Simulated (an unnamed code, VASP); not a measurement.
**SnF (F-SnSn-F chair, 1 layer): VASP beside the unnamed code**

Wanted: the spread between two codes on one cell, functional and k mesh. Of the first pair: The structure shown is the start of the unnamed-code relaxation below; VASP solves that cell, so the two are compared at the walk's first step.

Main program and level: unnamed code; plane waves, with VASP 6.6.1 beside it; PBE.

**1. The starting structure**

The cell holds 4 atoms: 2 F and 2 Sn. Cell: a = 4.587 Å, b = 4.587 Å, c = 19.847 Å, α = 90.0°, β = 90.0°, γ = 120.0°. Vacuum lies along c.

**2. The unnamed code: relaxation, PBE**

The unnamed code runs on its default PAW (the set named soft_2) files.

The two programs are compared at the cell with which this relaxation starts, whose forces are those of its first step.

The input, input.yaml:

```yaml
crystal:
  lattice:
    - [4.587, 0.0, 0.0]
    - [-2.2935, 3.9724585272, 0.0]
    - [0.0, 0.0, 19.8466666667]
  atoms:
    - { symbol: F, position: [0.6666666667, 0.3333333333, 0.377897212] }
    - { symbol: Sn, position: [0.6666666667, 0.3333333333, 0.47665435] }
    - { symbol: Sn, position: [0.3333333333, 0.6666666667, 0.52334565] }
    - { symbol: F, position: [0.3333333333, 0.6666666667, 0.622102788] }
kpoints:
  mp_grid: { grid: [6, 6, 1] }
hamiltonian:
  xc: pbe
scf:
  occupations: { method: fermi_dirac, width: 0.05 }
  convergence: { dr2_threshold: 1.0e-08 }
efield:
  axis: 3
  dipole_correction: true
  ramp_position: 0.97
  ramp_width: 0.04
relax:
  f_tol: 0.01
  cell: { fix: [c, alpha, beta] }
output:
  write_potential: true
  write_density: true
  volumetric_format: npy
```

The run is started by

```
$ dft run input.yaml --threads 4 --pin off --max-ram 8192MiB --backend cpu --events-out ev --progress --plain --runs-dir out
```

Numbers of over 12 decimals in the logs are rounded to 6 here.

The log of the run:

```text
Warning: relax.cell: scf.convergence.dr2_threshold = 1e-8 eV is looser than the 4e-10 eV advised for a relaxation that steers and ends on the stress (1e-10 eV for each atom of the cell: 4). What an SCF threshold leaves in a stress goes as its square root, and in the free energy as the threshold itself, and one threshold admits the most on a small cell: [figures from the program's tests cut] Set scf.convergence.dr2_threshold to 4e-10 eV or tighter. The threshold is an SCF's pass mark: one that does not reach it within its budget of iterations ends unconverged, or closes short of it on a stop that the run arms, and scf.convergence.dr2_threshold's page says what that costs each kind of run
Engine: dft, aarch64-unknown-linux-gnu
Pseudopotentials: kind: paw
Pseudopotential: F, paw, valence charge 7, recommended cutoff 420 eV (normal), F.paw
Pseudopotential: Sn, paw, valence charge 14, recommended cutoff 420 eV (normal), Sn.paw
Functional definition: PBE
  parameter kappa = 0.804
  parameter beta = 0.066725
  exchange = pbe_x(kappa = kappa, mu = beta*pi^2/3)
  correlation = pbe_c(beta = beta)
Crystal: 4 atoms, lattice volume = 361.639 Å³
Basis set: ecut = 420 eV, 7153 PW (Γ), exchange–correlation on 64×64×270 points (8 copies of the dense FFT grid, shifted against one another)
Bands: 26, of which v1, the nominal top of the filled ones, is band 21 counted from 1 (20 counted from 0)
Symmetry: 6 space group operations
k-points: 7 of 36 (time reversal used)
Non-local potential: F, projectors of the file, l = 0: 2, l = 1: 2, l = 2: 1
Non-local potential: Sn, projectors of the file, l = 0: 2, l = 1: 2, l = 2: 2, l = 3: 2
PAW form: soft (Blöchl's): semilocal exchange-correlation on the pseudo side does not see the compensation charge
PAW one-centre angular grid: F, 110 points (default); XC on 64 Gauss nodes
PAW one-centre angular grid: Sn, 590 points (default); XC on 64 Gauss nodes
Initial density: superposition of atomic densities (neutral atoms: chi_scale 0, normalization atom), corrected by the library's trained network
Initial wavefunctions: pseudopotential atomic-orbital guess
Functional: x = pbe(κ = 0.804, μ = 0.219515), c = pbe(β = 0.066725)
SCF iter   1: F=—  HF=-13664.627387 eV  |F-HF|=—  |Δ(HF+E_count)|=         —  Δρ=4.03e-3  dr2=1.10e-1  ethr=1.77e-3  p=-0.000 e·Å  D=-5.90e-5 V/Å  ΔV_dip=0.00 eV  dr2_dipole=3.72e-8  V_vac-E_F(+/−)=7.12/7.12 eV  ⟨swp⟩=11.0  Hψ=1154  notcnv=0
efield: sawtooth ramp at fractional position 0.9700 (set: `efield.ramp_position`, or a place that a band, a saddle search or an elastic batch's reference lends), width 0.0400; the density the first Hamiltonian is built on has a dipole p = -0.000 e·Å; the dipole correction subtracts the counter field D = -5.90e-5 V/Å, which shifts the + side's vacuum level by +0.00 eV against the − side's; the planar-averaged density in the ramp window peaks in size at 4.1e-6 e/Å³
preconditioner: auto → LDOS  [insulator: Δε(μ)=0.255 eV  Ē_g=18.067 eV  σ=0.050 eV  W_gap=0.85  n_scr=54 (ndim 8)  ℏωp=12.7 eV  f_vac=0.712  D(μ)=0.21/eV (n_scr^D=2)  ε∞_Penn≈1.5  β→1.0]
SCF iter   2: F=—  HF=-13664.645654 eV  |F-HF|=—  |Δ(HF+E_count)|=   1.83e-2  Δρ=7.57e-3  dr2=2.04e-1  ethr=2.62e-4  p=-0.000 e·Å  D=-1.95e-4 V/Å  ΔV_dip=0.00 eV  dr2_dipole=8.33e-7  V_vac-E_F(+/−)=6.37/6.37 eV  ⟨swp⟩=3.9  Hψ=497  notcnv=0  defer=2
SCF iter   3: F=—  HF=-13664.595651 eV  |F-HF|=—  |Δ(HF+E_count)|=   5.00e-2  Δρ=5.68e-4  dr2=1.34e-3  ethr=2.62e-4  p=-0.000 e·Å  D=-6.48e-5 V/Å  ΔV_dip=0.00 eV  dr2_dipole=4.83e-8  V_vac-E_F(+/−)=6.61/6.61 eV  ⟨swp⟩=3.4  Hψ=357  notcnv=0  defer=2
SCF iter   4: F=—  HF=-13664.595349 eV  |F-HF|=—  |Δ(HF+E_count)|=   3.02e-4  Δρ=1.42e-4  dr2=8.15e-5  ethr=3.20e-6  p=0.000 e·Å  D=9.71e-7 V/Å  ΔV_dip=-0.00 eV  dr2_dipole=1.98e-9  V_vac-E_F(+/−)=6.66/6.66 eV  ⟨swp⟩=2.0  Hψ=343  notcnv=0  defer=2
SCF iter   5: F=—  HF=-13664.595712 eV  |F-HF|=—  |Δ(HF+E_count)|=   3.63e-4  Δρ=4.06e-5  dr2=3.25e-6  ethr=1.94e-7  p=-0.000 e·Å  D=-9.32e-6 V/Å  ΔV_dip=0.00 eV  dr2_dipole=2.72e-9  V_vac-E_F(+/−)=6.66/6.66 eV  ⟨swp⟩=2.0  Hψ=328  notcnv=0  defer=2
SCF iter   6: F=—  HF=-13664.595815 eV  |F-HF|=—  |Δ(HF+E_count)|=   1.03e-4  Δρ=6.08e-6  dr2=8.37e-8  ethr=7.73e-9  p=0.000 e·Å  D=3.49e-6 V/Å  ΔV_dip=-0.00 eV  dr2_dipole=1.42e-9  V_vac-E_F(+/−)=6.66/6.66 eV  ⟨swp⟩=2.0  Hψ=328  notcnv=0  defer=2
SCF iter   7: F=—  HF=-13664.595816 eV  |F-HF|=—  |Δ(HF+E_count)|=   4.54e-7  Δρ=2.58e-6  dr2=2.87e-8  ethr=2.38e-11  p=-0.000 e·Å  D=-8.91e-6 V/Å  ΔV_dip=0.00 eV  dr2_dipole=3.12e-9  V_vac-E_F(+/−)=6.66/6.66 eV  ⟨swp⟩=10.1  Hψ=1275  notcnv=0
[...]
SCF 10 converged in 7 iterations: F = -13664.977015 eV  dr2 = 1.19e-9
relax step  10: F+E_penalty+E_count = -13664.97701538 eV  Δ(F+E_penalty+E_count) = -2.695e-3 eV  max|allowed force component| = 1.962e-3 eV/Å  Δτ_max = 0.0203 Å  P = +0.000 GPa  Ω = 433.805 Å³  energy of the carried Pulay correction = -9.616e-3 eV  fix = [c, alpha, beta]  reactions: c +0.006 GPa  (7 SCF iters, accepted)
iter 1 solved again at ethr=2.43e-7 eV; its pass at ethr=3.10e-3 eV (dr2=1.02e-4 eV) is discarded
SCF iter   1: F=—  HF=-13664.987738 eV  |F-HF|=—  |Δ(HF+E_count)|=         —  Δρ=1.89e-4  dr2=2.42e-5  ethr=2.43e-7  p=0.000 e·Å  D=2.82e-6 V/Å  ΔV_dip=-0.00 eV  dr2_dipole=2.14e-14  V_vac-E_F(+/−)=6.90/6.90 eV  ⟨swp⟩=3.9  Hψ=1550  notcnv=0
efield: sawtooth ramp at fractional position 0.9700 (set: `efield.ramp_position`, or a place that a band, a saddle search or an elastic batch's reference lends), width 0.0400; the density the first Hamiltonian is built on has a dipole p = 0.000 e·Å; the dipole correction subtracts the counter field D = 2.82e-6 V/Å, which shifts the + side's vacuum level by -0.00 eV against the − side's; the planar-averaged density in the ramp window peaks in size at 2.1e-6 e/Å³
preconditioner: auto → LDOS  [insulator: Δε(μ)=1.005 eV  Ē_g=16.855 eV  σ=0.050 eV  W_gap=0.51  n_scr=52 (ndim 8)  ℏωp=11.0 eV  f_vac=0.740  D(μ)=0.58/eV (n_scr^D=2)  ε∞_Penn≈1.4  β→1.0]
SCF iter   2: F=—  HF=-13664.987838 eV  |F-HF|=—  |Δ(HF+E_count)|=   9.97e-5  Δρ=1.44e-4  dr2=5.26e-5  ethr=5.76e-8  p=0.000 e·Å  D=2.79e-6 V/Å  ΔV_dip=-0.00 eV  dr2_dipole=3.75e-14  V_vac-E_F(+/−)=6.90/6.90 eV  ⟨swp⟩=2.3  Hψ=337  notcnv=0
SCF iter   3: F=—  HF=-13664.987827 eV  |F-HF|=—  |Δ(HF+E_count)|=   1.11e-5  Δρ=4.20e-5  dr2=5.09e-6  ethr=5.76e-8  p=0.000 e·Å  D=2.81e-6 V/Å  ΔV_dip=-0.00 eV  dr2_dipole=3.84e-14  V_vac-E_F(+/−)=6.90/6.90 eV  ⟨swp⟩=2.1  Hψ=331  notcnv=0
SCF iter   4: F=—  HF=-13664.987817 eV  |F-HF|=—  |Δ(HF+E_count)|=   1.00e-5  Δρ=7.18e-6  dr2=1.52e-7  ethr=1.21e-8  p=0.000 e·Å  D=2.66e-6 V/Å  ΔV_dip=-0.00 eV  dr2_dipole=8.77e-14  V_vac-E_F(+/−)=6.90/6.90 eV  ⟨swp⟩=2.0  Hψ=228  notcnv=0
SCF iter   5: F=-13664.987817 eV  HF=-13664.987817 eV  |F-HF|=7.22e-10  |Δ(HF+E_count)|=   1.14e-7  Δρ=9.25e-7  dr2=2.04e-9  ethr=2.38e-11  p=0.000 e·Å  D=2.76e-6 V/Å  ΔV_dip=-0.00 eV  dr2_dipole=3.48e-14  V_vac-E_F(+/−)=6.90/6.90 eV  ⟨swp⟩=9.6  Hψ=1377  notcnv=0
SCF 11 converged in 5 iterations: F = -13664.987817 eV  dr2 = 2.04e-9
relax step  11: F+E_penalty+E_count = -13664.98781691 eV  Δ(F+E_penalty+E_count) = -1.080e-2 eV  max|allowed force component| = 2.521e-3 eV/Å  Δτ_max = 0.0000 Å  P = +0.012 GPa  Ω = 433.805 Å³  fix = [c, alpha, beta]  reactions: c -0.004 GPa  stress off target by 2.07e-2 GPa on what of the cell is left free  SCF on the basis re-selected at this cell (its energy is not comparable with the rows above)  (5 SCF iters)
basis re-selected at this cell: Δ(F+E_penalty+E_count) = -1.080e-2 eV, ΔP = +0.012 GPa vs the last step (what re-selecting the basis moved, of the pressure what is left beyond the Pulay correction that the steps carried, after the strain that the cell walked since its last selection, with what the two solves' SCF thresholds leave and, on support functions, any second-order correction that the steps lacked; it is no m [...]
WARN: The output density's exchange-correlation potential varies sharply where the density is thin. Do not read a vacuum level from v_tot or v_xc, or from such a field of the output density. On a cell that repeats whose density bears no net charge and no dipole along the vacuum's axis use v_es (v_loc + v_h of the components); under efield.dipole_correction with no amplitude use v_es + v_field, which holds any externa [...]
SCF converged after 5 iterations
Free energy (F): -13664.987817 eV
Harris-Foulkes:  -13664.987817 eV  (|F-HF|=7.22e-10)
Internal energy: -13664.983536 eV  (E = F + TS)
E sigma→0 (E₀):  -13664.985676 eV
Entropy (-TS):   -0.004281 eV (-1.070 meV/atom)
Fermi energy:    -4.143278 eV
Dipole field:    D = 0.000003 V/Å  (p = 0.000006 e·Å, saw-weighted, corrected)
Work function:   Φ+ = 6.9021 eV   Φ− = 6.9021 eV
Levels:          The Fermi level and band energies are counted from a zero that moves with the ramp; work functions are not
--- Per-component energies (eV) ---
  E_band       = -755.812826
  E_kinetic    = 782.789312
  E_local      = -18415.774227  (includes V_loc(G=0)·N_el)
  E_nonlocal   = 82.804272
  E_hartree    = 9016.707711
  E_xc         = -921.489349
  E_vxc        = -392.354770  (∫ρ·V_xc dr)
  E_paw        = -8676.135222  (= ΣΔE_a)
  E_vpaw       = -846.693761  (= ΣTr[D̂ρ^β])
  E_aug_tail   = 0.004093  (compensation charges beyond the density's cutoff)
  E_efield     = 0.000000  (sawtooth field / dipole correction)
  E_vefield    = -0.000022  (∫n·V_field dr)
  E_ewald      = 4466.109872
  E_smearing   = -0.004281  (= −TS)
  E_closure    = 0.000000  (closes the sum)
  Σ components = -13664.987817   (vs F -13664.987817, Δ=0.00e0)
--- Forces (eV/Å), atoms counted from 1 ---
  atom   1  F      0.00000000     0.00000000     0.00251646
  atom   2  Sn     0.00000000     0.00000000    -0.00048604
  atom   3  Sn     0.00000000    -0.00000000     0.00048994
  atom   4  F      0.00000000    -0.00000000    -0.00252088
  max |Σ_I F_I| component: 5.15e-7 eV/Å
--- Stress (GPa, compression-positive) ---
        0.020707       0.000000      -0.000000
        0.000000       0.020707      -0.000000
       -0.000000      -0.000000      -0.003914
  P = ⅓ Tr σ = 0.0125 GPa (0.125 kbar)
--- Band table (eV; the first three rows and the last of 7) ---
  k-point 0: bands = [... 17 lower, -7.4307, -7.4307, -4.9968, -4.1457, -4.1457, -2.2508, -0.7926, -0.7926, ... 1 higher]
  k-point 1: bands = [... 17 lower, -7.4277, -7.3982, -6.0445, -4.4196, -3.1405, -2.0280, -0.6805, -0.1009, ... 1 higher]
  k-point 2: bands = [... 17 lower, -7.4255, -7.3300, -6.7986, -4.8114, -2.8420, -1.5112, 0.7824, 1.0040, ... 1 higher]
  k-point 6: bands = [... 17 lower, -7.4508, -7.1533, -7.1533, -5.6682, -0.3833, -0.3833, -0.0489, -0.0489, ... 1 higher]
--- Relaxed structure (9 steps of the walk, 9 accepted, 2 SCFs on fresh bases) ---
  F+E_penalty+E_count = -13664.98781691 eV   max|allowed force component| = 2.521e-3 eV/Å   (the final SCF, on the basis selected at the relaxed cell)
  cell:  # Å, volume = 433.8047 Å³
    - [5.023865, 0.0, 0]
    - [-2.511933, 4.350795, 0]
    - [0, 0, 19.8466666667]
  atoms:
    - { symbol: F, position: [0.666667, 0.333333, 0.387822] }
    - { symbol: Sn, position: [0.666667, 0.333333, 0.486757] }
    - { symbol: Sn, position: [0.333333, 0.666667, 0.513243] }
    - { symbol: F, position: [0.333333, 0.666667, 0.612178] }
```

Elapsed: 31 s, on 4 threads of Arm Neoverse N1, shared host; peak memory 0.68 GiB.

In the SCF lines HF is the Harris–Foulkes energy and dr2 the Hartree energy of the density residual, in eV; the loop may stop once dr2 is under the threshold and the program's other checks hold. Hψ counts applications of the Hamiltonian.

**3. VASP: single point, PBE, start cell, pair 1**

The same cell, functional, mesh and smearing now go to VASP, with its own data sets.

Lines of VASP's logs that name or quote its potential files are left out.

The input, INCAR:

```
SYSTEM = SnF
PREC = Accurate
ENCUT = 520
EDIFF = 1E-06
NELM = 120
ISMEAR = -1
SIGMA = 0.05
LREAL = .FALSE.
ALGO = Normal
GGA = PE
NBANDS = 27
LORBIT = 11
LWAVE = .FALSE.
LCHARG = .FALSE.
ISIF = 2
LDIPOL = .TRUE.
IDIPOL = 3
DIPOL = 0.5 0.5 0.5
LVHAR = .TRUE.
LASPH = .TRUE.
GGA_COMPAT = .FALSE.
NELMDL = -8
```

The input, POSCAR:

```
SnF
1.0
    4.5870000000      0.0000000000      0.0000000000
   -2.2935000000      3.9724590000      0.0000000000
    0.0000000000      0.0000000000     19.8466670000
F Sn
2 2
Direct
    0.6666666666      0.3333333332      0.3778972056
    0.3333333332      0.6666666666      0.6221027944
    0.6666666666      0.3333333332      0.4766543420
    0.3333333332      0.6666666666      0.5233456580
```

The input, KPOINTS:

```
Automatic mesh
0
Gamma
6 6 1
0 0 0
```

PAW data sets: F and Sn_d (PBE family, release 64).

The run is started by

```
$ mpirun -np 1 vasp_std
```

The log of the run:

```text
[banner, memory and clock lines left out]
running    1 mpi-ranks, on    1 nodes
 distrk:  each k-point on    1 cores,    1 groups
 distr:  one band on    1 cores,    1 groups

 POSCAR found type information on POSCAR F Sn
 POSCAR found :  2 types and       4 ions
 LDA part: xc-table for (Slater+PW92), standard interpolation
 POSCAR, INCAR and KPOINTS ok, starting setup
 FFT: planning ... GRIDC
 FFT: planning ... GRID_SOFT
 FFT: planning ... GRID
 WAVECAR not read
 entering main loop
       N       E                     dE             d eps       ncg     rms          rms(c)
DAV:   1     0.368415228237E+03    0.36842E+03   -0.19674E+04   458   0.135E+03
DAV:   2     0.403984810073E+02   -0.32802E+03   -0.32170E+03   454   0.324E+02
DAV:   3    -0.164465338750E+02   -0.56845E+02   -0.56534E+02   435   0.155E+02
DAV:   4    -0.184739257475E+02   -0.20274E+01   -0.20215E+01   419   0.352E+01
DAV:   5    -0.185335811226E+02   -0.59655E-01   -0.59630E-01   448   0.614E+00
DAV:   6    -0.185364568923E+02   -0.28758E-02   -0.28757E-02   482   0.142E+00
DAV:   7    -0.185365914396E+02   -0.13455E-03   -0.13455E-03   528   0.254E-01
DAV:   8    -0.185365927825E+02   -0.13430E-05   -0.13432E-05   531   0.268E-02    0.879E+00
DAV:   9    -0.163542500450E+02    0.21823E+01   -0.88262E+00   573   0.261E+01    0.425E+00
DAV:  10    -0.163391857342E+02    0.15064E-01   -0.10285E+00   408   0.549E+00    0.250E+00
DAV:  11    -0.162828025220E+02    0.56383E-01   -0.21189E-01   450   0.333E+00    0.715E-01
DAV:  12    -0.162717258565E+02    0.11077E-01   -0.42018E-02   697   0.318E+00    0.204E-01
DAV:  13    -0.162761241658E+02   -0.43983E-02   -0.99843E-03   464   0.667E-01    0.908E-02
DAV:  14    -0.162767301249E+02   -0.60596E-03   -0.11292E-03   478   0.390E-01    0.597E-02
DAV:  15    -0.162773856146E+02   -0.65549E-03   -0.17970E-03   525   0.408E-01    0.602E-02
DAV:  16    -0.162777792301E+02   -0.39362E-03   -0.92131E-04   469   0.252E-01    0.205E-02
DAV:  17    -0.162780532164E+02   -0.27399E-03   -0.12891E-04   458   0.153E-01    0.116E-02
DAV:  18    -0.162781408315E+02   -0.87615E-04   -0.40605E-05   480   0.423E-02    0.459E-03
DAV:  19    -0.162781734450E+02   -0.32613E-04   -0.64945E-06   354   0.234E-02    0.412E-03
DAV:  20    -0.162781719687E+02    0.14763E-05   -0.33024E-06   351   0.134E-02    0.120E-03
DAV:  21    -0.162781722711E+02   -0.30238E-06   -0.69514E-07   301   0.580E-03
   1 F= -.16278172E+02 E0= -.16276538E+02  d E =-.326939E-02
```

Hardware: 1 MPI rank of Intel Xeon Platinum 8259CL at 2.50GHz (Skylake/Cascade Lake), shared host.

[end of part 1 of 2]

[Lines on the potential files, build, host, timing and source positions are cut from VASP's logs without a mark.]

[Logs are printed without paths, hosts, clocks, repeated set-up lines and the standing remarks that a program may print on its own settings, such as how far it seeks lower states.]

[Hosts, paths, dates, database ids (printed as entryN), source tags and the programs' standing remarks are cut or masked in the printed files.]

[VASP runs that did not converge can be left out without a line of their own.]
